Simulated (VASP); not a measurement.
Given:

```
CELL_PARAMETERS angstrom
      0.00000     3.25665     3.15895
      3.15895     0.00000     3.15895
      3.15895     3.25665     0.00000
ATOMIC_POSITIONS crystal
  Na 0.00000 0.00000 0.00000
  I  0.50000 0.50000 0.50000
```

Calculation: PBE GGA, VASP's PBE PAW potentials (set 64) (plane waves; VASP). Numerical set-up: 480 eV cut-off, 6×6×6 Γ-centred mesh, Gaussian smearing of 0.050 eV, potentials Na_pv I.

### Question
Give the stress tensor in GPa (positive for a compressed cell).

### Answer

```
1.56  0.00  0.00
0.00  0.62  0.00
0.00  0.00  1.56
```
The pressure is its mean diagonal, 1.25 GPa.

The compound is NaI in the rock salt structure. This cell was strained or had an atom moved on purpose.
